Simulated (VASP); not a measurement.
VASP runs on Na (bcc) share one base input (PBE GGA, plane waves, VASP's PBE PAW potentials (set 64)) and change the settings named in each case.

POSCAR:
```
Na
1
   -2.1300000000     2.1300000000     2.1300000000
    2.1300000000    -2.1300000000     2.1300000000
    2.1300000000     2.1300000000    -2.1300000000
Na
1
Direct
  0.0000000000   0.0000000000   0.0000000000
```

### INCAR
```
# general
SYSTEM = Na
PREC   = Accurate
ENCUT  = 400
LREAL  = .False.   # projection in real space or not
LASPH  = .True.   # aspherical one-centre terms

# electronic loop
EDIFF  = 1E-6
NELM   = 100   # most electronic steps
ALGO   = Normal   # blocked Davidson

# smearing
ISMEAR = 1
SIGMA  = 0.1

# functional
GGA    = PE   # PBE

# ions
ISIF   = 2

# output
LWAVE  = .False.
LCHARG = .False.
```

KPOINTS:
```
Automatic mesh
0
Gamma
11 11 11
0 0 0
```

POTCAR, in this order: Na_pv (PBE.64 set). Program: vasp_std.

| change | E(σ→0) (eV/atom) | pressure (GPa) |
|---|---|---|
| base run | -1.3119 | -0.51 |
| IVDW = 11 | -1.4677 | -0.69 |
| GGA removed, LMIXTAU = .TRUE., METAGGA = SCAN | -4.2075 | -0.74 |
| AGGAC = 0.0, GGA = BO, LUSE_VDW = .TRUE., PARAM1 = 0.1833333333, PARAM2 = 0.22 | 0.9206 | -0.68 |
| IVDW = 13 | -1.3251 | -0.56 |
| GGA = RE | -1.2041 | ___ |
| GGA removed, LMIXTAU = .TRUE., METAGGA = R2SCAN | -3.5563 | -0.44 |

**Question.** What belongs in the gaps?

**Answer.** 
- GGA = RE, pressure (GPa): -0.06

Energies of different potentials or functionals have different zeros.

Left out are runs that ran out of time, are held back, or changed the cell or the kind of run, fixed moments of cells without a moment, rows past the twelfth, gaps on odd meshes, pressures of charged cells and columns that move by less than the noise.

The compound is Na in the bcc structure. The cell was not relaxed at this level.
